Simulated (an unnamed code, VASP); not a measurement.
## Ti2CClO (Ti2CCl2 MXene under Ti2CO2 MXene, AA): VASP beside the unnamed code

One calculation is typed for both programs; each brings its own data sets. How far apart do they land? The structure shown is the start of the unnamed-code relaxation below; VASP solves that cell, so the two are compared at the walk's first step.

Method: plane waves, with VASP 6.6.1 beside it; PBE with D3(BJ), in the unnamed code.

### 1. The structure

The cell holds 10 atoms: 2 Cl, 4 Ti, 2 C and 2 O. Its edges and angles: a = 3.100 Å, b = 3.100 Å, c = 57.965 Å, α = 90.0°, β = 90.0°, γ = 120.0°. Vacuum lies along c.

### 2. The unnamed code: relaxation, PBE with D3(BJ)

The unnamed code runs on its default PAW (the set named soft_2) files.

The two programs are compared at the cell with which this relaxation starts, whose forces are those of its first step.

File input.yaml:

```yaml
crystal:
  lattice:
    - [3.10024, 0.0, 0.0]
    - [-1.55012, 2.6848865978, 0.0]
    - [0.0, 0.0, 57.9646722284]
  atoms:
    - { symbol: Cl, position: [0.3333333333, 0.6666666667, 0.3838544952] }
    - { symbol: Ti, position: [0.6666666667, 0.3333333333, 0.41296764], spin: 1.0 }
    - { symbol: C, position: [0.0, 0.0, 0.4340713927] }
    - { symbol: Ti, position: [0.3333333333, 0.6666666667, 0.4551751454], spin: 1.0 }
    - { symbol: Cl, position: [0.6666666667, 0.3333333333, 0.4842882902] }
    - { symbol: O, position: [0.3333333333, 0.6666666667, 0.5360439525] }
    - { symbol: Ti, position: [0.6666666667, 0.3333333333, 0.5549909759], spin: 1.0 }
    - { symbol: C, position: [0.0, 0.0, 0.5760947286] }
    - { symbol: Ti, position: [0.3333333333, 0.6666666667, 0.5971984813], spin: 1.0 }
    - { symbol: O, position: [0.6666666667, 0.3333333333, 0.6161455048] }
  periodic: [true, true, false]
magnetization:
  spin_polarized: true
kpoints:
  mp_grid: { grid: [12, 12, 1] }
hamiltonian:
  xc: pbe
  dispersion: d3bj
scf:
  occupations: { method: fermi_dirac, width: 0.05 }
  convergence: { dr2_threshold: 1.0e-09 }
relax:
  f_tol: 0.004
  max_steps: 90
  cell: {}
output:
  write_potential: true
  write_density: true
  volumetric_format: npy
```

On the command line:

```bash
dft run input.yaml --threads 4 --pin off --max-ram 12288MiB --backend cpu --events-out ev --progress --plain --runs-dir out
```

Numbers of over 12 decimals in the logs are rounded to 6 here.

Log:

```text
Warning: relax.cell: scf.convergence.dr2_threshold = 1e-9 eV is looser than the 1.81623071415e-10 eV advised for a relaxation that steers and ends on the stress (1e-10 eV for each atom of the cell: 10, times the square of relax.cell.stress_2d_tol = 0.05 N/m over 23.5 Å (the atoms' height at the walk's start and 5 Å past either face), 2.131e-2 GPa, over a crystal's default 0.05). What an SCF threshold leaves in a stress goes as its square root, and in the free energy as the threshold itself, and one threshold admits the most on a small cell: [figures from the program's tests cut] Set scf.convergence.dr2_threshold to 1.81623071415e-10 eV or tighter. [rest of the remark cut]
Engine: dft, x86_64-unknown-linux-gnu
Pseudopotentials: kind: paw
Pseudopotential: Cl, paw, valence charge 7, recommended cutoff 420 eV (normal), Cl.paw
Pseudopotential: Ti, paw, valence charge 12, recommended cutoff 420 eV (normal), Ti.paw
Pseudopotential: C, paw, valence charge 4, recommended cutoff 420 eV (normal), C.paw
Pseudopotential: O, paw, valence charge 6, recommended cutoff 420 eV (normal), O.paw
Functional definition: PBE
  parameter kappa = 0.804
  parameter beta = 0.066725
  exchange = pbe_x(kappa = kappa, mu = beta*pi^2/3)
  correlation = pbe_c(beta = beta)
Crystal: 10 atoms, lattice volume = 482.486 Å³
Basis set: ecut = 420 eV, 9373 PW (Γ), exchange–correlation on 48×48×800 points (8 copies of the dense FFT grid, shifted against one another)
Bands: 53, of which v1, the nominal top of the filled ones, is band 41 counted from 1 (40 counted from 0)
Symmetry: 6 space group operations
Space group: P3m1 (ITA 156), of the structure as read, at distance tolerance 7.8e-5 Å
Magnetic group: BNS 156.49 (UNI 1279), of the structure as read, at distance tolerance 7.8e-5 Å
k-points: 19 of 144 (time reversal used)
Non-local potential: Cl, projectors of the file, l = 0: 2, l = 1: 2, l = 2: 2
Non-local potential: Ti, projectors of the file, l = 0: 3, l = 1: 2, l = 2: 3, l = 3: 1
Non-local potential: C, projectors of the file, l = 0: 2, l = 1: 2, l = 2: 1
Non-local potential: O, projectors of the file, l = 0: 2, l = 1: 2, l = 2: 1
PAW form: soft (Blöchl's): semilocal exchange-correlation on the pseudo side does not see the compensation charge
PAW one-centre angular grid: Cl, 110 points (default); XC on 64 Gauss nodes
PAW one-centre angular grid: Ti, 590 points (default); XC on 64 Gauss nodes
PAW one-centre angular grid: C, 110 points (default); XC on 64 Gauss nodes
PAW one-centre angular grid: O, 110 points (default); XC on 64 Gauss nodes
Starting moments: Σ|m| = 4 μB on 4 of 10 sites
Initial wavefunctions: pseudopotential atomic-orbital guess
Functional: x = pbe(κ = 0.804, μ = 0.219515), c = pbe(β = 0.066725)
SCF iter   1: F=—  HF=-13820.297548 eV  |F-HF|=—  |Δ(HF+E_count)|=         —  Δρ=4.89e-2 (↑4.89e-2 ↓3.72e-2)  dr2=9.15e1  dr2_m=9.38e-1  M=1.233 μB ∫|m|=1.758 μB  β_m=0.30  ethr=3.10e-3  ⟨swp⟩=11.2  Hψ=11718  notcnv=0  defer=1
Mixer restart at iter 1: flushing history
preconditioner: auto → LDOS  [metal: Δε(μ)=0.016 eV  Ē_g=9.461 eV  σ=0.050 eV  W_gap=0.08  n_scr=36 (ndim 8)  ℏωp=12.0 eV  f_vac=0.710  D(μ)=2.16/eV (n_scr^D=16)]
spin=Collinear: LDOS preconditioning applied to the charge; magnetization (m = ρ↑ − ρ↓) channel mixes plain (no charge-response kernel on spin).
SCF iter   2: F=—  HF=-13809.199010 eV  |F-HF|=—  |Δ(HF+E_count)|=    1.11e1  Δρ=2.12e-2 (↑2.12e-2 ↓1.42e-2)  dr2=2.46e1  dr2_m=4.71e-1  M=1.106 μB ∫|m|=1.564 μB  β_m=0.35  ethr=3.10e-3  ⟨swp⟩=5.7  Hψ=6514  notcnv=0  defer=123
SCF iter   3: F=—  HF=-13807.997343 eV  |F-HF|=—  |Δ(HF+E_count)|=    1.20e0  Δρ=1.04e-2 (↑1.04e-2 ↓8.30e-3)  dr2=2.41e0  dr2_m=2.29e-1  M=0.716 μB ∫|m|=1.235 μB  β_m=0.46  ethr=3.10e-3  ⟨swp⟩=3.3  Hψ=3937  notcnv=0  defer=92
SCF iter   4: F=—  HF=-13808.335428 eV  |F-HF|=—  |Δ(HF+E_count)|=   3.38e-1  Δρ=5.32e-3 (↑5.32e-3 ↓3.39e-3)  dr2=1.00e-1  dr2_m=6.61e-2  M=0.399 μB ∫|m|=0.838 μB  β_m=0.58  ethr=2.93e-3  ⟨swp⟩=3.1  Hψ=3081  notcnv=0  defer=99
SCF iter   5: F=—  HF=-13808.484419 eV  |F-HF|=—  |Δ(HF+E_count)|=         —  Δρ=4.05e-3 (↑3.13e-3 ↓4.05e-3)  dr2=1.64e-1  dr2_m=4.36e-2  M=0.099 μB ∫|m|=0.330 μB  β_m=0.58  ethr=1.22e-4  ⟨swp⟩=3.4  Hψ=4967  notcnv=0  defer=99
[...]
basis re-selected at this cell: Δ(F+E_penalty+E_count) = +1.160e-3 eV, ΔP = -0.041 N/m vs the last step (what re-selecting the basis moved, of the pressure what is left beyond the Pulay correction that the steps carried, after the strain that the cell walked since its last selection, with what the two solves' SCF thresholds leave and, on support functions, any second-order correction that the steps lacked; it is no m [...]
WARN: The output density's exchange-correlation potential varies sharply where the density is thin. Do not read a vacuum level from v_tot or v_xc, or from such a field of the output density. On a cell that repeats whose density bears no net charge and no dipole along the vacuum's axis use v_es (v_loc + v_h of the components); under efield.dipole_correction with no amplitude use v_es + v_field, which holds any externa [...]
SCF converged after 5 iterations
Magnetization: 0.0000 μB (41.0000 up, 41.0000 down)
Absolute magnetization: 0.0000 μB (∫|ρ↑−ρ↓|, with the PAW one-centre terms)
Spin contamination: 0.0000 ħ² per cell (⟨S²⟩ above its minimum at these occupations)
Per-site moments (μB) at R_I (Å): [(-1.820209222494866e-8, 1.018792), (1.7817245548766397e-7, 0.868130), (-6.285164972632008e-8, 0.868130), (1.0953209852263201e-7, 0.869500), (1.4030624922179938e-8, 1.013198), (1.364101347540007e-7, 0.822282), (-9.114343363932704e-8, 0.822282), (4.072612943422208e-8, 0.906798), (-1.6620411859274227e-9, 0.820258), (-1.422041666309597e-8, 0.820258)]
Free energy (F): -13809.308482 eV
Harris-Foulkes:  -13809.308482 eV  (|F-HF|=2.21e-9)
Internal energy: -13809.284070 eV  (E = F + TS)
E sigma→0 (E₀):  -13809.296276 eV
Entropy (-TS):   -0.024411 eV (-2.441 meV/atom)
Fermi energy:    -4.865414 eV
--- Per-component energies (eV) ---
  E_band       = -2021.538152
  E_kinetic    = 1948.494666
  E_local      = -709453.280766  (includes V_loc(G=0)·N_el)
  E_nonlocal   = 227.886282
  E_hartree    = 353528.984295
  E_xc         = -855.554796
  E_vxc        = -1049.833170  (∫ρ·V_xc dr)
  E_paw        = -6017.544517  (= ΣΔE_a)
  E_vpaw       = -752.778749  (= ΣTr[D̂ρ^β])
  E_aug_tail   = 0.005677  (compensation charges beyond the density's cutoff)
  E_ewald      = 346814.797513
  E_disp       = -3.072424  (pairwise vdW)
  E_smearing   = -0.024411  (= −TS)
  E_closure    = 0.000000  (closes the sum)
  Σ components = -13809.308482   (vs F -13809.308482, Δ=0.00e0)
--- Forces (eV/Å), atoms counted from 1 ---
  atom   1  Cl     0.00000000     0.00000000    -0.00008316
  atom   2  Ti     0.00000000    -0.00000000    -0.00371845
  atom   3  C      0.00000000     0.00000000     0.00067605
  atom   4  Ti     0.00000000     0.00000000     0.00306649
  atom   5  Cl    -0.00000000    -0.00000000     0.00236224
  atom   6  O      0.00000000     0.00000000    -0.00291332
  atom   7  Ti     0.00000000     0.00000000     0.00034450
  atom   8  C     -0.00000000    -0.00000000     0.00173568
  atom   9  Ti    -0.00000000    -0.00000000    -0.00157477
  atom  10  O      0.00000000    -0.00000000     0.00010419
  max |Σ_I F_I| component: 5.42e-7 eV/Å
--- 2D stress c σ (N/m, compression-positive) ---
       -0.043239       0.000000      -0.000000
        0.000000      -0.043239      -0.000000
       -0.000000      -0.000000      -0.000000
  P = ½ c Tr σ = -0.0432 N/m
--- Band table (eV; the first three rows and the last of 38) ---
  k-point 0 ↑: bands = [... 37 lower, -6.1554, -5.3084, -5.3084, -4.9007, -4.9007, -4.7899, -4.6662, -4.6662, ... 8 higher]
  k-point 1 ↑: bands = [... 37 lower, -6.0972, -5.9756, -5.7592, -5.0307, -4.7464, -4.6574, -4.4355, -4.2128, ... 8 higher]
  k-point 2 ↑: bands = [... 37 lower, -7.0913, -6.3142, -6.0623, -5.4599, -4.5380, -4.3933, -4.3854, -3.9187, ... 8 higher]
  k-point 18 ↓: bands = [... 37 lower, -8.0258, -7.8840, -7.8174, -4.4181, -4.1581, -3.9149, -3.8492, -3.7754, ... 8 higher]
  the weakly bound empty levels are not read free of the cell's end (no_gap_told)
--- Relaxed structure (6 steps of the walk, 6 accepted, 1 SCFs on fresh bases) ---
  F+E_penalty+E_count = -13809.30848155 eV   max|allowed force component| = 3.718e-3 eV/Å   (the final SCF, on the basis selected at the relaxed cell)
  cell:  # Å, volume = 479.7560 Å³
    - [3.091457, 0.0, 0]
    - [-1.545728, 2.677280, 0]
    - [0, 0, 57.9646722284]
  atoms:
    - { symbol: Cl, position: [0.333333, 0.666667, 0.389328] }
    - { symbol: Ti, position: [0.666667, 0.333333, 0.418779] }
    - { symbol: C, position: [8.188873161399105e-18, 0, 0.438016] }
    - { symbol: Ti, position: [0.333333, 0.666667, 0.457362] }
    - { symbol: Cl, position: [0.666667, 0.333333, 0.486473] }
    - { symbol: O, position: [0.333333, 0.666667, 0.534684] }
    - { symbol: Ti, position: [0.666667, 0.333333, 0.549999] }
    - { symbol: C, position: [-8.214137096168713e-18, 0, 0.572138] }
    - { symbol: Ti, position: [0.333333, 0.666667, 0.594464] }
    - { symbol: O, position: [0.666667, 0.333333, 0.609588] }
```

Run time: 3 min. Hardware: 4 threads of Intel Xeon Platinum 8375C at 2.90GHz (Ice Lake), shared host; peak memory 1.5 GiB.

(Continued in part 2 of 2.)

[Lines on the potential files, build, host, timing and source positions are cut from VASP's logs without a mark.]

[Logs are printed without paths, hosts, clocks, repeated set-up lines and the standing remarks that a program may print on its own settings, such as how far it seeks lower states.]

[Hosts, paths, dates, database ids (printed as entryN), source tags and the programs' standing remarks are cut or masked in the printed files.]

[VASP runs that did not converge can be left out without a line of their own.]
